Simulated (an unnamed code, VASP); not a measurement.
# W2C: VASP beside the unnamed code

Aim: how closely do two programs agree when they are given the same cell, functional and k mesh? The cell is taken from a series of runs on this material, whose earlier steps may have relaxed, scaled, displaced or heated it; both programs get it as it stands.

Calculated with the unnamed code; plane waves, with VASP 6.6.1 beside it; PBE.

**1. Starting point**

The cell holds 3 atoms: 1 C and 2 W. Its edges and angles: a = 2.874 Å, b = 2.874 Å, c = 28.600 Å, α = 90.0°, β = 90.0°, γ = 120.0°. Vacuum lies along c.

Structure file:

```xyz
3
Lattice="2.8739 0.0000 0.0000 -1.4370 2.4889 0.0000 0.0000 0.0000 28.6000" Properties=species:S:1:pos:R:3
C     0.0000    0.0000   10.0000
W     0.0000    1.6593   11.3246
W     1.4370    0.8296    8.6754
```

**2. VASP: zone-centre phonons, PBE**

Second derivatives magnify differences that forces hide, and they need a tight electronic threshold.

Lines of VASP's logs that name or quote its potential files are left out.

INCAR

```
SYSTEM = W2C
PREC = Accurate
ENCUT = 600
EDIFF = 1E-08
NELM = 120
ISMEAR = 1
SIGMA = 0.2
LREAL = .FALSE.
ALGO = Normal
GGA = PE
NBANDS = 14
LASPH = .TRUE.
LORBIT = 11
LWAVE = .FALSE.
LCHARG = .FALSE.
ISIF = 2
IBRION = 8
GGA_COMPAT = .FALSE.
NELMDL = -8
KPAR = 2
```

POSCAR

```
W2C
1.0
    2.8739283236      0.0000000000      0.0000000000
   -1.4369641618      2.4888949369      0.0000000000
    0.0000000000      0.0000000000     28.6000000000
C W
1 2
Direct
    0.0000000000      0.0000000000      0.3496503497
    0.3333333333      0.6666666667      0.3959656560
    0.6666666667      0.3333333333      0.3033350434
```

KPOINTS

```
Automatic mesh
0
Gamma
18 18 1
0 0 0
```

Potentials, in the order of the species: C and W (PBE family, release 64).

Started as:

```bash
> mpirun -np 2 vasp_std
```

Numbers of over 12 decimals in the logs are rounded to 6 here.

What it wrote:

```text
[banner, memory and clock lines left out]
running    2 mpi-ranks, on    1 nodes
 distrk:  each k-point on    1 cores,    2 groups
 distr:  one band on    1 cores,    1 groups

 POSCAR found type information on POSCAR C W
 POSCAR found :  2 types and       3 ions
 LDA part: xc-table for (Slater+PW92), standard interpolation
 POSCAR, INCAR and KPOINTS ok, starting setup
 FFT: planning ... GRIDC
 FFT: planning ... GRID_SOFT
 FFT: planning ... GRID
 WAVECAR not read
 entering main loop
       N       E                     dE             d eps       ncg     rms          rms(c)
DAV:   1     0.108383304142E+03    0.10838E+03   -0.55646E+03  1036   0.917E+02
DAV:   2    -0.219387604838E+02   -0.13032E+03   -0.12284E+03  1776   0.179E+02
DAV:   3    -0.362712182955E+02   -0.14332E+02   -0.13854E+02  1452   0.700E+01
DAV:   4    -0.367590736051E+02   -0.48786E+00   -0.48179E+00  1490   0.153E+01
DAV:   5    -0.367742850181E+02   -0.15211E-01   -0.15197E-01  1474   0.232E+00
DAV:   6    -0.367749622956E+02   -0.67728E-03   -0.67715E-03  1630   0.438E-01
DAV:   7    -0.367749744838E+02   -0.12188E-04   -0.12188E-04  1504   0.498E-02
DAV:   8    -0.367749747539E+02   -0.27018E-06   -0.27007E-06  1622   0.600E-03    0.366E+01
DAV:   9    -0.324544004557E+02    0.43206E+01   -0.19458E+01  1350   0.264E+01    0.130E+01
DAV:  10    -0.321877362279E+02    0.26666E+00   -0.19172E+00  1132   0.999E+00    0.659E+00
DAV:  11    -0.321426829185E+02    0.45053E-01   -0.23045E-01  1414   0.361E+00    0.839E-01
DAV:  12    -0.321345951149E+02    0.80878E-02   -0.31658E-02  1444   0.108E+00    0.255E-01
DAV:  13    -0.321336055438E+02    0.98957E-03   -0.46322E-03  1448   0.473E-01    0.105E-01
DAV:  14    -0.321335018663E+02    0.10368E-03   -0.18157E-04  1538   0.105E-01    0.581E-02
[...]
DAV:  21    -0.321337898950E+02   -0.11585E-04   -0.82115E-07  1336   0.283E-03    0.103E-03
DAV:  22    -0.321337967450E+02   -0.68500E-05   -0.20590E-07  1272   0.112E-03    0.568E-04
DAV:  23    -0.321338001842E+02   -0.34392E-05   -0.10153E-07  1184   0.763E-04    0.207E-04
DAV:  24    -0.321338016355E+02   -0.14513E-05   -0.42391E-08  1200   0.537E-04    0.124E-04
DAV:  25    -0.321338017897E+02   -0.15420E-06   -0.19552E-09  1112   0.201E-04    0.888E-05
DAV:  26    -0.321338019503E+02   -0.16054E-06   -0.30199E-09   984   0.167E-04    0.178E-05
DAV:  27    -0.321338019907E+02   -0.40468E-07   -0.89425E-10   980   0.828E-05    0.175E-05
DAV:  28    -0.321338019956E+02   -0.48062E-08   -0.86157E-11   896   0.351E-05
   1 F= -.32133802E+02 E0= -.32133742E+02  d E =-.181151E-03
 Linear response reoptimize wavefunctions to high precision
DAV:   1    -0.321338019991E+02   -0.35493E-08   -0.56220E-11   926   0.244E-05
DAV:   2    -0.321338019991E+02    0.13642E-10    0.11992E-11   860   0.105E-05
 Linear response DOF=           4
 Linear response progress:
  Degree of freedom:   1/  4
       N       E                     dE             d eps       ncg     rms          rms(c)
RMM:   1    -0.119536464204E+00   -0.11954E+00    0.67767E-02  6253   0.203E+00
RMM:   2    -0.117879792127E+00    0.16567E-02   -0.44630E-03  4107   0.529E-01    0.262E-01
RMM:   3    -0.118162359377E+00   -0.28257E-03   -0.87515E-04  4007   0.182E-01    0.140E-01
RMM:   4    -0.119250327016E+00   -0.10880E-02   -0.78214E-04  3911   0.159E-01    0.237E-02
RMM:   5    -0.119086283723E+00    0.16404E-03   -0.37595E-05  4203   0.415E-02    0.222E-03
RMM:   6    -0.119108018527E+00   -0.21735E-04   -0.28111E-06  4561   0.831E-03    0.126E-03
RMM:   7    -0.119093052935E+00    0.14966E-04   -0.20306E-07  4276   0.300E-03    0.427E-04
RMM:   8    -0.119099032960E+00   -0.59800E-05   -0.25160E-08  4381   0.109E-03    0.134E-04
RMM:   9    -0.119097937042E+00    0.10959E-05   -0.10810E-08  4571   0.353E-04    0.158E-05
RMM:  10    -0.119097946371E+00   -0.93282E-08   -0.12531E-08  4829   0.918E-05    0.855E-06
 first order change of Fermi-energy   0.93011E-03
 force on displaced ion       1 direction 1 : -14.898   0.000   0.000
 Linear response progress:
  Degree of freedom:   2/  4
       N       E                     dE             d eps       ncg     rms          rms(c)
RMM:   1    -0.142429314432E+00   -0.14243E+00    0.18884E-01  2477   0.223E+00
RMM:   2    -0.146317468900E+00   -0.38882E-02   -0.49329E-03  1672   0.561E-01    0.608E-01
RMM:   3    -0.147288362869E+00   -0.97089E-03   -0.33793E-03  1701   0.322E-01    0.464E-01
RMM:   4    -0.149901177233E+00   -0.26128E-02   -0.55918E-03  1970   0.327E-01    0.273E-01
RMM:   5    -0.147021512695E+00    0.28797E-02   -0.22213E-03  1692   0.235E-01    0.257E-02
RMM:   6    -0.146805157690E+00    0.21636E-03   -0.97965E-05  1679   0.560E-02    0.117E-02
RMM:   7    -0.146780331635E+00    0.24826E-04   -0.48643E-06  1839   0.117E-02    0.290E-03
RMM:   8    -0.146768695837E+00    0.11636E-04   -0.48114E-07  1791   0.329E-03    0.863E-04
RMM:   9    -0.146766185321E+00    0.25105E-05   -0.20253E-07  1793   0.936E-04    0.241E-04
RMM:  10    -0.146767036190E+00   -0.85087E-06   -0.27768E-07  1744   0.449E-04    0.158E-04
RMM:  11    -0.146766908975E+00    0.12722E-06   -0.46271E-09  1820   0.356E-04    0.930E-05
RMM:  12    -0.146766853468E+00    0.55507E-07    0.24122E-08  1878   0.216E-04    0.349E-05
RMM:  13    -0.146766835912E+00    0.17556E-07    0.87997E-08  1942   0.137E-04    0.250E-05
RMM:  14    -0.146766896135E+00   -0.60223E-07    0.50042E-08  1835   0.437E-05    0.915E-06
RMM:  15    -0.146766901642E+00   -0.55073E-08    0.38143E-09  1912   0.757E-05    0.927E-06
 first order change of Fermi-energy  -0.22021E-02
 force on displaced ion       1 direction 3 :  -0.000  -0.000 -22.596
 Linear response progress:
  Degree of freedom:   3/  4
       N       E                     dE             d eps       ncg     rms          rms(c)
RMM:   1    -0.110428666660E+00   -0.11043E+00   -0.98623E-02  8078   0.195E+00
RMM:   2    -0.108260679501E+00    0.21680E-02   -0.32920E-03  7051   0.366E-01    0.199E-01
RMM:   3    -0.107231607900E+00    0.10291E-02   -0.52526E-04  7377   0.131E-01    0.119E-01
RMM:   4    -0.106661616283E+00    0.56999E-03   -0.59276E-04  7314   0.146E-01    0.192E-02
RMM:   5    -0.106680161435E+00   -0.18545E-04   -0.12274E-05  8163   0.195E-02    0.313E-03
RMM:   6    -0.106681344302E+00   -0.11829E-05   -0.91594E-07  7983   0.435E-03    0.103E-03
RMM:   7    -0.106680756647E+00    0.58765E-06   -0.91054E-08  8310   0.149E-03    0.777E-04
RMM:   8    -0.106679094930E+00    0.16617E-05   -0.25695E-08  7937   0.776E-04    0.173E-04
RMM:   9    -0.106678399128E+00    0.69580E-06    0.48660E-08  8458   0.274E-04    0.476E-05
RMM:  10    -0.106678371936E+00    0.27192E-07   -0.29441E-08  8204   0.106E-04    0.121E-05
RMM:  11    -0.106678399343E+00   -0.27407E-07   -0.11039E-08  8752   0.316E-05    0.576E-06
RMM:  12    -0.106678419150E+00   -0.19807E-07    0.13858E-09  7905   0.147E-05    0.160E-06
RMM:  13    -0.106678421921E+00   -0.27712E-08   -0.26230E-09  8386   0.633E-06    0.524E-07
 first order change of Fermi-energy   0.33482E-03
 force on displaced ion       2 direction 1 :  -6.830   0.002   0.000
 Linear response progress:
  Degree of freedom:   4/  4
       N       E                     dE             d eps       ncg     rms          rms(c)
RMM:   1    -0.160980812860E+00   -0.16098E+00   -0.10221E-01  1819   0.192E+00
RMM:   2    -0.157721184009E+00    0.32596E-02   -0.40689E-03  1630   0.405E-01    0.519E-01
RMM:   3    -0.157432280768E+00    0.28890E-03   -0.59847E-04  1764   0.137E-01    0.301E-01
RMM:   4    -0.157439414513E+00   -0.71337E-05   -0.24436E-04  1663   0.113E-01    0.740E-02
RMM:   5    -0.157484338901E+00   -0.44924E-04   -0.35864E-05  1728   0.319E-02    0.223E-02
RMM:   6    -0.157460764344E+00    0.23575E-04   -0.16842E-05  1777   0.194E-02    0.914E-03
RMM:   7    -0.157432024361E+00    0.28740E-04   -0.41788E-06  1660   0.131E-02    0.154E-03
RMM:   8    -0.157431797572E+00    0.22679E-06   -0.13984E-07  1803   0.228E-03    0.843E-04
RMM:   9    -0.157430497851E+00    0.12997E-05   -0.21207E-08  1752   0.814E-04    0.203E-04
RMM:  10    -0.157430656450E+00   -0.15860E-06   -0.29864E-09  1804   0.287E-04    0.844E-05
RMM:  11    -0.157431258505E+00   -0.60206E-06   -0.47049E-09  1803   0.204E-04    0.369E-05
RMM:  12    -0.157431570093E+00   -0.31159E-06   -0.22642E-09  1852   0.870E-05    0.261E-05
RMM:  13    -0.157432209208E+00   -0.63912E-06   -0.19465E-08  1909   0.132E-04    0.117E-05
RMM:  14    -0.157432273458E+00   -0.64249E-07   -0.44289E-08  1907   0.324E-05    0.727E-06
RMM:  15    -0.157432294880E+00   -0.21422E-07   -0.38415E-08  1885   0.401E-05    0.398E-06
RMM:  16    -0.157432288320E+00    0.65601E-08   -0.15523E-08  1869   0.192E-05    0.253E-06
 first order change of Fermi-energy   0.51831E+00
 force on displaced ion       2 direction 3 :  -0.000   0.000 -14.301
 Linear response finished
```

Parts of OUTCAR (step 2):

```text
ion  position               nearest neighbor table
   1  0.000  0.000  0.350-   2 2.12   3 2.12   3 2.12   2 2.12   3 2.12   2 2.12
   2  0.333  0.667  0.396-   1 2.12   1 2.12   1 2.12   3 3.13   3 3.13   3 3.13
   3  0.667  0.333  0.303-   1 2.12   1 2.12   1 2.12   2 3.13   2 3.13   2 3.13

  LATTYP: Found a hexagonal cell.
 ALAT       =     2.8739283236
 C/A-ratio  =     9.9515355916

 Subroutine GETGRP returns: Found 12 space group operations
 (whereof  6 operations were pure point group operations)

The static configuration has the point symmetry C_3v.
 The point group associated with its full space group is D_3d.

 Found     37 irreducible k-points:

   k-points           NKPTS =     37   k-points in BZ     NKDIM =     37   number of bands    NBANDS=     14

   dimension x,y,z NGX =    24 NGY =   24 NGZ =  240
   dimension x,y,z NGXF=    48 NGYF=   48 NGZF=  480

   ENCUT  =  600.0 eV  44.10 Ry    6.64 a.u.   5.74  5.74 57.12*2*pi/ulx,y,z

   NELECT =      16.0000    total number of electrons

 k-points in reciprocal lattice and weights: Automatic mesh
   0.00000000  0.00000000  0.00000000       0.003
   0.05555556 -0.00000000  0.00000000       0.019
   0.11111111 -0.00000000  0.00000000       0.019
   0.16666667 -0.00000000  0.00000000       0.019
   0.22222222 -0.00000000  0.00000000       0.019
   0.27777778  0.00000000  0.00000000       0.019
   0.33333333 -0.00000000  0.00000000       0.019
   0.38888889  0.00000000  0.00000000       0.019
   0.44444444 -0.00000000  0.00000000       0.019
[...]
0.33333333  0.27777778  0.00000000       0.037
   0.33333333  0.33333333  0.00000000       0.006

 average (electrostatic) potential at core
       1 -58.2301       2 -48.6608       3 -48.6608

  Total       -0.2935218     -0.2935218     -0.0812173      0.0000000      0.0000000     -0.0000000
  in kB       -2.2988063     -2.2988063     -0.6360784      0.0000000      0.0000000     -0.0000000
  external PRESSURE =      -1.7445637 kB  Pullay stress =       0.0000000 kB

  energy-cutoff  :      600.00
  volume of cell :      204.57
      direct lattice vectors                 reciprocal lattice vectors
     2.873928324  0.000000000  0.000000000     0.347955790  0.200892369  0.000000000
    -1.436964162  2.488894937  0.000000000     0.000000000  0.401784738  0.000000000
     0.000000000  0.000000000 28.600000000     0.000000000  0.000000000  0.034965035

 POSITION                                       TOTAL-FORCE (eV/Angst)
 -----------------------------------------------------------------------------------
      0.00000      0.00000     10.00000         0.000000      0.000000     -0.000000
     -0.00000      1.65926     11.32462        -0.000000      0.000000     -0.021577
      1.43696      0.82963      8.67538         0.000000      0.000000      0.021577
 -----------------------------------------------------------------------------------
    total drift:                                0.000000      0.000000     -0.000003

 Eigenvectors and eigenvalues of the dynamical matrix
 ----------------------------------------------------

   1 f  =   21.790219 THz   136.911987 2PiTHz  726.843485 cm-1    90.117066 meV
             X         Y         Z           dx          dy          dz
      0.000000  0.000000 10.000000    -0.000000   -0.000000    0.984045
     -0.000000  1.659263 11.324618     0.000000    0.000000   -0.125810
      1.436964  0.829632  8.675382     0.000000    0.000000   -0.125810

   2 f  =   17.692990 THz   111.168334 2PiTHz  590.174618 cm-1    73.172294 meV
             X         Y         Z           dx          dy          dz
      0.000000  0.000000 10.000000     0.000005   -0.984064   -0.000000
     -0.000000  1.659263 11.324618    -0.000001    0.125733   -0.000000
      1.436964  0.829632  8.675382    -0.000001    0.125733   -0.000000

   3 f  =   17.692990 THz   111.168334 2PiTHz  590.174618 cm-1    73.172294 meV
             X         Y         Z           dx          dy          dz
      0.000000  0.000000 10.000000     0.984064    0.000005    0.000000
     -0.000000  1.659263 11.324618    -0.125733   -0.000001    0.000000
      1.436964  0.829632  8.675382    -0.125733   -0.000001    0.000000

   4 f  =    4.794927 THz    30.127415 2PiTHz  159.941548 cm-1    19.830216 meV
             X         Y         Z           dx          dy          dz
      0.000000  0.000000 10.000000     0.000000    0.000000   -0.000000
     -0.000000  1.659263 11.324618    -0.000000   -0.000000   -0.707107
      1.436964  0.829632  8.675382     0.000000    0.000000    0.707107

   5 f  =    2.874154 THz    18.058841 2PiTHz   95.871454 cm-1    11.886540 meV
             X         Y         Z           dx          dy          dz
      0.000000  0.000000 10.000000    -0.000000   -0.000000   -0.000000
     -0.000000  1.659263 11.324618     0.000328   -0.707107    0.000000
      1.436964  0.829632  8.675382    -0.000328    0.707107   -0.000000

   6 f  =    2.874154 THz    18.058841 2PiTHz   95.871454 cm-1    11.886540 meV
             X         Y         Z           dx          dy          dz
      0.000000  0.000000 10.000000     0.000000    0.000000    0.000000
     -0.000000  1.659263 11.324618     0.707107    0.000328    0.000000
      1.436964  0.829632  8.675382    -0.707107   -0.000328    0.000000

   7 f/i=    0.000718 THz     0.004509 2PiTHz    0.023939 cm-1     0.002968 meV
             X         Y         Z           dx          dy          dz
      0.000000  0.000000 10.000000    -0.102923    0.144999   -0.000000
     -0.000000  1.659263 11.324618    -0.402768    0.567423   -0.000000
      1.436964  0.829632  8.675382    -0.402768    0.567423   -0.000000

   8 f/i=    0.000718 THz     0.004509 2PiTHz    0.023939 cm-1     0.002968 meV
             X         Y         Z           dx          dy          dz
      0.000000  0.000000 10.000000    -0.144999   -0.102923    0.000000
     -0.000000  1.659263 11.324618    -0.567423   -0.402768    0.000000
      1.436964  0.829632  8.675382    -0.567423   -0.402768    0.000000

   9 f/i=    0.001517 THz     0.009529 2PiTHz    0.050588 cm-1     0.006272 meV
             X         Y         Z           dx          dy          dz
      0.000000  0.000000 10.000000     0.000000    0.000000    0.177922
     -0.000000  1.659263 11.324618     0.000000    0.000000    0.695825
      1.436964  0.829632  8.675382     0.000000    0.000000    0.695825

 ELASTIC MODULI CONTR FROM IONIC RELAXATION (kBar)
 Direction    XX          YY          ZZ          XY          YZ          ZX
 --------------------------------------------------------------------------------
 XX        -418.5423   -241.5961   -396.6400     -0.0000     84.3235      0.0000
 YY        -241.5961   -418.5423   -396.6400     -0.0000    -84.3235      0.0000
 ZZ        -396.6400   -396.6400   -476.6373     -0.0000     -0.0000      0.0000
 XY          -0.0000     -0.0000     -0.0000    -88.4731     -0.0000     99.9597
 YZ          84.3235    -84.3235     -0.0000     -0.0000    -80.3685      0.0000
 ZX           0.0000      0.0000      0.0000     99.9597      0.0000   -112.9376
 --------------------------------------------------------------------------------
```

[end of part 1 of 2]

[Lines on the potential files, build, host, timing and source positions are cut from VASP's logs without a mark.]

[Logs are printed without paths, hosts, clocks, repeated set-up lines and the standing remarks that a program may print on its own settings, such as how far it seeks lower states.]

[Hosts, paths, dates, database ids (printed as entryN), source tags and the programs' standing remarks are cut or masked in the printed files.]

[VASP runs that did not converge can be left out without a line of their own.]
